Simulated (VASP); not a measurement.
Level of theory: r2SCAN meta-GGA, VASP's PBE PAW potentials (set 64) (plane waves; VASP). For the first row: Settings: 520 eV cut-off, 5×5×7 Γ-centred mesh, Gaussian smearing of 0.050 eV, potentials Zn F.

```json
[
 {"system": "ZnF$_{2}$ (rutile)", "energy (eV/atom)": "-7.6111"},
 {"system": "Zn atom", "energy (eV/atom)": "-7.4382"},
 {"system": "F atom", "energy (eV/atom)": "-2.2509"}
]
```

Atoms are spin-polarised in a large box without symmetry, with the spin fixed by Hund's rule, and may not be in the lowest state of each functional; no zero-point energy is added.

Task: What is the cohesive energy per atom of ZnF$_{2}$?

Result: The references average (2×(-7.4382) + 4×(-2.2509))/6 = -3.9800 eV, so the cohesive energy is -3.9800 − (-7.6111) = 3.631 eV/atom. Measured: 3.660 eV/atom at 0 K (as given by CRC Handbook of Chemistry and Physics, Standard Thermodynamic Properties of Chemical Substances; atomisation enthalpy at 298 K (3.640) less the gas atoms' H298-H0 (0.066), plus the solid's thermal (0.042) and zero-point (0.043) energy from a Debye model with theta = 446 K fitted to S(298) = 73.7 J/(mol K); atoms in their measured spin-orbit ground levels; the uncertainty is an estimate of this correction alone).
